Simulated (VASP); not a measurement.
# Ga2SeS (P4/mmm) in VASP: relaxation of cell and atoms with PBE

Aim: the relaxation of cell and atoms of Ga2SeS with PBE.

Program: VASP 6.6.1. These are calculated values, not measurements. Logs are shortened: lines on timing, memory, paths and dates and some standing lists are left out, and cuts for length are marked.

## Step 1: The cell of the first run

It takes space group P4/mmm (No. 123, tetragonal). Conventional cell: a = 5.185 Å, b = 5.185 Å, c = 5.027 Å, α = 90.00°, β = 90.00°, γ = 90.00°. Ga (site symmetry mmm) has 2 Se at 2.59 Å and 2 S at 2.59 Å within 3.4 Å. Se (site symmetry 4/mmm) has 4 Ga at 2.59 Å within 3.4 Å. Within 3.4 Å of S (site symmetry 4/mmm) lie 4 Ga at 2.59 Å.

The cell was generated, and may not be a known phase.

## Step 2: Relaxation of cell and atoms, PBE

INCAR reads:

```
SYSTEM = Ga2SeS
ALGO = Normal
EDIFF = 1E-7
EDIFFG = -0.01
ENCUT = 500
GGA = PE
GGA_COMPAT = .FALSE.
IBRION = 2
ISIF = 3
ISMEAR = 0
LASPH = .TRUE.
LCHARG = .FALSE.
LREAL = .FALSE.
LWAVE = .FALSE.
NELM = 120
NELMIN = 4
NSW = 100
PREC = Accurate
SIGMA = 0.1
```

KPOINTS reads:

```
k-points
0
G
  10 10 10
  0 0 0
```

POSCAR reads:

```
Ga2SeS
1.0
    5.1852583523      0.0000000000      0.0000000000
    0.0000000000      5.1852583523      0.0000000000
    0.0000000000      0.0000000000      5.0274065078
Ga Se S
2 1 1
Direct
    0.5000000000      0.0000000000      0.5000000000
    0.0000000000      0.5000000000      0.5000000000
    0.0000000000      0.0000000000      0.5000000000
    0.5000000000      0.5000000000      0.5000000000
```

Potentials or basis: VASP PAW PBE potentials, release 64 (Ga_d, Se, S).

Command:

```bash
> cat potpaw_PBE.64/Ga_d/POTCAR potpaw_PBE.64/Se/POTCAR potpaw_PBE.64/S/POTCAR > POTCAR
> mpirun -np 1 vasp_std > vasp.out
```

OUTCAR:

```text
SYSTEM = Ga2SeS
   EDIFF = 1E-7
   EDIFFG = -0.01
   ENCUT = 500
   GGA = PE
   IBRION = 2
   ISIF = 3
   ISMEAR = 0
   LASPH = .TRUE.
   LREAL = .FALSE.
   NELM = 120
   NELMIN = 4
   NSW = 100
   PREC = Accurate

 ion  position               nearest neighbor table
   1  0.500  0.000  0.500-   3 2.59   4 2.59   4 2.59   3 2.59
   2  0.000  0.500  0.500-   3 2.59   4 2.59   3 2.59   4 2.59
   3  0.000  0.000  0.500-   1 2.59   2 2.59   2 2.59   1 2.59
   4  0.500  0.500  0.500-   1 2.59   2 2.59   1 2.59   2 2.59

  LATTYP: Found a simple tetragonal cell.
 ALAT       =     5.1852583523
 C/A-ratio  =     0.9695575738

  Lattice vectors:

 A1 = (   5.1852583523,   0.0000000000,   0.0000000000)
 A2 = (   0.0000000000,   5.1852583523,   0.0000000000)
 A3 = (   0.0000000000,   0.0000000000,   5.0274065078)

Analysis of symmetry for initial positions (statically):
=====================================================================
 Subroutine PRICEL returns:
 Original cell was already a primitive cell.

 Routine SETGRP: Setting up the symmetry group for a
 simple tetragonal supercell.

 Subroutine GETGRP returns: Found 16 space group operations
 (whereof 16 operations were pure point group operations)
 out of a pool of 16 trial point group operations.

The static configuration has the point symmetry D_4h.

Analysis of symmetry for dynamics (positions and initial velocities):
=====================================================================
 Subroutine PRICEL returns:
 Original cell was already a primitive cell.

 Routine SETGRP: Setting up the symmetry group for a
 simple tetragonal supercell.

 Subroutine GETGRP returns: Found 16 space group operations
 (whereof 16 operations were pure point group operations)
 out of a pool of 16 trial point group operations.

The dynamic configuration has the point symmetry D_4h.

 Subroutine INISYM returns: Found 16 space group operations
 (whereof 16 operations are pure point group operations),
 and found     1 'primitive' translations

----------------------------------------------------------------------------------------

                                     Primitive cell

  volume of cell :     135.1714

  direct lattice vectors                    reciprocal lattice vectors
     5.185258352  0.000000000  0.000000000     0.192854422  0.000000000  0.000000000
     0.000000000  5.185258352  0.000000000     0.000000000  0.192854422  0.000000000
     0.000000000  0.000000000  5.027406508     0.000000000  0.000000000  0.198909716

  length of vectors
     5.185258352  5.185258352  5.027406508     0.192854422  0.192854422  0.198909716

  position of ions in fractional coordinates (direct lattice)
     0.500000000  0.000000000  0.500000000
     0.000000000  0.500000000  0.500000000
     0.000000000  0.000000000  0.500000000
     0.500000000  0.500000000  0.500000000

  ion indices of the primitive-cell ions
   primitive index   ion index
                 1           1
                 2           2
                 3           3
                 4           4

----------------------------------------------------------------------------------------

 KPOINTS: k-points

Automatic generation of k-mesh.
 Grid dimensions read from file:
 generate k-points for:   10   10   10

 Generating k-lattice:

  Cartesian coordinates                     Fractional coordinates (reciprocal lattice)
     0.019285442  0.000000000  0.000000000     0.100000000  0.000000000  0.000000000
     0.000000000  0.019285442  0.000000000     0.000000000  0.100000000  0.000000000
     0.000000000  0.000000000  0.019890972     0.000000000  0.000000000  0.100000000

  Length of vectors
     0.019285442  0.019285442  0.019890972

  Shift w.r.t. Gamma in fractional coordinates (k-lattice)
     0.000000000  0.000000000  0.000000000

 Subroutine IBZKPT returns following result:
 ===========================================

 Found    126 irreducible k-points:

 Following reciprocal coordinates:
            Coordinates               Weight
  0.000000  0.000000  0.000000      1.000000
  0.100000  0.000000  0.000000      4.000000
  0.200000  0.000000  0.000000      4.000000
  0.300000  0.000000  0.000000      4.000000
  0.400000  0.000000  0.000000      4.000000
  0.500000  0.000000  0.000000      2.000000
[... 16 lines left out ...]
  0.100000  0.000000  0.100000      8.000000
  0.200000  0.000000  0.100000      8.000000
 [... further k-points ...]
   k-points           NKPTS =    126   k-points in BZ     NKDIM =    126   number of bands    NBANDS=     23
   number of dos      NEDOS =    301   number of ions     NIONS =      4
   total plane-waves  NPLWV =  64000
   dimension x,y,z NGX =    40 NGY =   40 NGZ =   40
   dimension x,y,z NGXF=    80 NGYF=   80 NGZF=   80
   ions per type =               2   1   1
   NGX,Y,Z   is equivalent  to a cutoff of  12.82, 12.82, 13.23 a.u.
   NGXF,Y,Z  is equivalent  to a cutoff of  25.65, 25.65, 26.45 a.u.
 SYSTEM =  Ga2SeS
   PREC   = accura    normal or accurate (medium, high low for compatibility)
   ISTART =      0    job   : 0-new  1-cont  2-samecut
   ICHARG =      2    charge: 1-file 2-atom 10-const
   ISPIN  =      1    spin polarized calculation?
   LNONCOLLINEAR =      F non collinear calculations
   LSORBIT =      F    spin-orbit coupling
   LASPH  =      T    aspherical Exc in radial PAW
   ENCUT  =  500.0 eV  36.75 Ry    6.06 a.u.   9.45  9.45  9.17*2*pi/ulx,y,z
   NELM   =    120;   NELMIN=  4; NELMDL= -5     # of ELM steps
   EDIFF  = 0.1E-06   stopping-criterion for ELM
   LREAL  =      F    real-space projection
   EDIFFG = -.1E-01   stopping-criterion for IOM
   NSW    =    100    number of steps for IOM
   IBRION =      2    ionic relax: 0-MD 1-quasi-New 2-CG
   NFREE  =      1    steps in history (QN), initial steepest desc. (CG)
   ISIF   =      3    stress and relaxation
   ISYM   =      2    0-nonsym 1-usesym 2-fastsym
   POTIM  = 0.5000    time-step for ionic-motion
   TEBEG  =    0.0;   TEEND  =   0.0 temperature during run
   PSTRESS=    0.0 pullay stress
   NELECT =      38.0000    total number of electrons
   NUPDOWN=      -1.0000    fix difference up-down
   EMIN   =  10.00;   EMAX   =-10.00  energy-range for DOS
   EFERMI =   0.00;   METHOD = LEGACY
   ISMEAR =     0;   SIGMA  =   0.10  broadening in eV -4-tet -1-fermi 0-gaus
   EFERMI_NEDOS =   21; number of points for ismear=-14 and -15
   IALGO  =     38    algorithm
   IMIX   =      4    mixing-type and parameters
     AMIX     =   0.40;   BMIX     =  1.00
     AMIX_MAG =   1.60;   BMIX_MAG =  1.00
  volume/ion in A,a.u.               =      33.79       228.05
  Fermi-wavevector in a.u.,A,eV,Ry     =   1.072444  2.026624 15.648538  1.150135
  Thomas-Fermi vector in A             =   2.208214
   LORBIT       =      0    0 simple, 1 ext, 2 COOP (PROOUT), +10 PAW based schemes
   GGA     = PE    functional components
   LHFCALC =     F    Hartree Fock is set to
   AEXX    =    0.0000 exact exchange contribution
   IVDW    =     0    specifies the selected vdW correction
   LEPSILON=     F    determine dielectric tensor
   LRPA    =     F    only Hartree local field effects (RPA)
 conjugate gradient relaxation of ions
 non-spin polarized calculation
 Gauss-broadening in eV      SIGMA  =   0.10
  energy-cutoff  :      500.00
  volume of cell :      135.17
 maximum number of plane-waves:      3466
 NGX is ok and might be reduce to    40
   NGX = 19   NGY = 19   NGZ = 19

--------------------------------------- Ionic step        1  -------------------------------------------

 number of electron      37.9999982 magnetization

 Free energy of the ion-electron system (eV)
  ---------------------------------------------------
  ext. energy  EPLUGINS =         0.00000000
  ---------------------------------------------------
  free energy    TOTEN  =       -14.11642515 eV

  energy without entropy =      -14.10778115  energy(sigma->0) =      -14.11210315

------------------------ aborting loop because EDIFF is reached ----------------------------------------

  FORCE on cell =-STRESS in cart. coord.  units (eV):
  Direction    XX          YY          ZZ          XY          YZ          ZX
  --------------------------------------------------------------------------------------
  -------------------------------------------------------------------------------------
  Total       -0.8601332     -0.8601332      0.1176274      0.0000000      0.0000000      0.0000000
  in kB      -10.1951000    -10.1951000      1.3942296      0.0000000      0.0000000      0.0000000
  external PRESSURE =      -6.3319902 kB  Pullay stress =       0.0000000 kB
[... 251 lines left out ...]
  energy  without entropy=      -14.1173377614  energy(sigma->0) =      -14.12117139

--------------------------------------- Ionic step        8  -------------------------------------------

 number of electron      38.0000012 magnetization

 Free energy of the ion-electron system (eV)
  ---------------------------------------------------
  ext. energy  EPLUGINS =         0.00000000
  ---------------------------------------------------
  free energy    TOTEN  =       -14.12628814 eV

  energy without entropy =      -14.11857264  energy(sigma->0) =      -14.12243039

 E-fermi :   1.5053     XC(G=0):  -7.1149

 val. band max:        1.4981892210   @ k =   0.4000   0.3000   0.3000
 cond. band min:       1.5147632373   @ k =   0.4000   0.3000   0.4000
 fundamental gap:      0.0165740163
 Fermi energy:         1.5053271811

 k-point     1 :       0.0000    0.0000    0.0000
  band No.  band energies     occupation
      1     -14.2630      2.00000
      2     -14.1238      2.00000
      3     -13.9812      2.00000
      4     -13.9507      2.00000
      5     -13.9507      2.00000
      6     -13.9300      2.00000
[... 613 lines left out ...]
     22       4.4298      0.00000
     23       5.2404      0.00000

 [... further k-points ...]

------------------------ aborting loop because EDIFF is reached ----------------------------------------

  FORCE on cell =-STRESS in cart. coord.  units (eV):
  Direction    XX          YY          ZZ          XY          YZ          ZX
  --------------------------------------------------------------------------------------
  -------------------------------------------------------------------------------------
  Total       -0.0048683     -0.0048683      0.0146961      0.0000000      0.0000000      0.0000000
  in kB       -0.0551799     -0.0551799      0.1665715      0.0000000      0.0000000      0.0000000
  external PRESSURE =       0.0187373 kB  Pullay stress =       0.0000000 kB
[... 19 lines left out ...]
  FREE ENERGIE OF THE ION-ELECTRON SYSTEM (eV)
  ---------------------------------------------------
  free  energy   TOTEN  =       -14.1262881422 eV

  energy  without entropy=      -14.1185726408  energy(sigma->0) =      -14.12243039

 reached required accuracy - stopping structural energy minimisation
```

It took 53 min on 1 thread of Intel Xeon 8259CL, shared host; peak memory 0.53 GiB.

Results:

| Item | Value |
| --- | --- |
| Free energy | -14.1263 eV |
| Relaxed volume | 35.34 Å³/atom |
| Relaxed cell | a = 5.150 Å, b = 5.150 Å, c = 5.330 Å, α = 90.00°, β = 90.00°, γ = 90.00° |
| Space group after relaxing (to 0.1 Å) | P4/mmm (No. 123) |
| Energy gained by relaxing | 2.5 meV/atom |
| Ionic steps | 8 |
| Pressure after relaxing | 0.0 GPa |
| Band gap on the k mesh | zero (bands 19 and 20 overlap by 3.30 eV) |

Step by step:
```csv
step,energy change (eV),largest force (eV/Å),pressure (GPa),volume (Å³)
1,0.0000,0.0000,-0.63,135.17
2,-0.0046,0.0000,0.40,132.57
3,-0.0061,0.0000,0.05,133.42
4,-0.0063,0.0000,0.05,133.59
5,-0.0067,0.0000,0.05,134.11
6,-0.0074,0.0000,0.04,135.14
7,-0.0086,0.0000,0.03,137.21
8,-0.0099,0.0000,0.00,141.36
```

Final structure:
```cif
data_structure
_symmetry_space_group_name_H-M 'P 1'
_symmetry_Int_Tables_number 1
_cell_length_a 5.1499
_cell_length_b 5.1499
_cell_length_c 5.3299
_cell_angle_alpha 90.000
_cell_angle_beta 90.000
_cell_angle_gamma 90.000
_cell_volume 141.36
loop_
_atom_site_label
_atom_site_type_symbol
_atom_site_fract_x
_atom_site_fract_y
_atom_site_fract_z
_atom_site_occupancy
Ga1 Ga 0.50000 0.00000 0.50000 1
Ga2 Ga 0.00000 0.50000 0.50000 1
Se1 Se 0.00000 0.00000 0.50000 1
S1 S 0.50000 0.50000 0.50000 1
```
